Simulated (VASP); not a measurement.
Ge5Br: work function with LDA

Slab: Ge5Br, a slab with vacuum.

```
Ge Br
1.0
     3.97807    0.00000    0.00000
    -1.98903    3.44511    0.00000
     0.00000    0.00000   32.48431
Ge Br
10 2
Cartesian
  0.0000 0.0000 9.3745
  1.9890 1.1484 10.1506
  1.9890 1.1484 12.5890
  0.0000 2.2967 13.4024
  0.0000 2.2967 15.8370
  0.0000 0.0000 16.6473
  0.0000 0.0000 19.0820
  1.9890 1.1484 19.8954
  1.9890 1.1484 22.3337
  0.0000 2.2967 23.1098
  0.0000 2.2967 25.4094
  0.0000 0.0000 7.0749
```

The cell was built by a generator and needn't be a form met in nature.

* Program: VASP 6.6.1
* Task: work function
* Functional: LDA
* Potentials or basis: VASP PAW LDA potentials, release 64 (Ge_d, Br)
* Cutoff: 520 eV
* k mesh: 8 × 8 × 1
* Occupations: gaussian, width 0.03 eV
* Spin: no spin polarisation
* Dipole correction: yes
* Further INCAR settings: ALGO = Fast; EDIFF = 1e-07

```json
{
 "Largest force": "0.007 eV/Å",
 "Band gap on the k mesh": "0.18 eV, direct",
 "Ionisation potential of the upper face": "5.53 eV"
}
```

Forces on the atoms (eV/Å):
```
Ge   0.000  0.000 -0.001
Ge   0.000  0.000  0.000
Ge   0.000  0.000 -0.007
Ge   0.000  0.000  0.006
Ge   0.000  0.000  0.004
Ge   0.000  0.000 -0.004
Ge   0.000  0.000 -0.006
Ge   0.000  0.000  0.007
Ge   0.000  0.000  0.000
Ge   0.000  0.000  0.001
Br   0.000  0.000 -0.005
Br   0.000  0.000  0.005
```

Levels at points of the mesh, in eV from the valence-band top:
| k point | band 73 | band 74 | band 75 | band 76 | band 77 | band 78 | band 79 | band 80 | band 81 | band 82 |
| --- | --- | --- | --- | --- | --- | --- | --- | --- | --- | --- |
| (0.00, 0.00, 0.00) | -0.60 | -0.20 | -0.20 | 0.00 | 0.00 | 0.18 | 0.25 | 0.34 | 0.62 | 0.87 |
| (0.50, 0.00, 0.00) | -2.31 | -1.84 | -1.82 | -1.26 | -1.19 | 0.48 | 0.73 | 0.93 | 1.10 | 1.34 |

It took 4.1 min on 4 MPI ranks on Intel(R) Xeon(R) Platinum 8559C (Emerald Rapids), with other jobs on the host, peak memory 0.52 GiB a rank.
